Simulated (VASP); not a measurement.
A 71-atom supercell of TiO₂ (rutile) holds Ti vacancy in charge state +0. It is relaxed twice, once without spin polarisation (0 μB) and once with the total moment held at 2 μB. Higher moments, which the vacancy's four holes allow, were not tried. These are PBE GGA, VASP's PBE PAW potentials (set 64) (plane waves; VASP) values and carry that method's errors. Numerical set-up: PREC = Normal, LREAL = Auto, ISYM = 0, EDIFF = 1E-5, 400 eV cut-off, 1×1×1 Γ-centred mesh, Gaussian smearing of 0.050 eV, potentials Ti O.

The supercell is sampled at Γ alone, which is coarse: total energies, pressure and levels can be off, energies of defects by several tenths of an eV.

Task: Which of these two states lies lower, by how much, and is the order settled?

Result: The state with 2 μB lies lower, by 0.03 eV. That doesn't settle the order: the smearing term in the energy of the run without spin polarisation is 0.05 eV, and sampling at Γ alone can matter more. Nor does it show that 2 μB is the ground state.

The cell is a supercell with a defect, built from TiO2 (rutile).
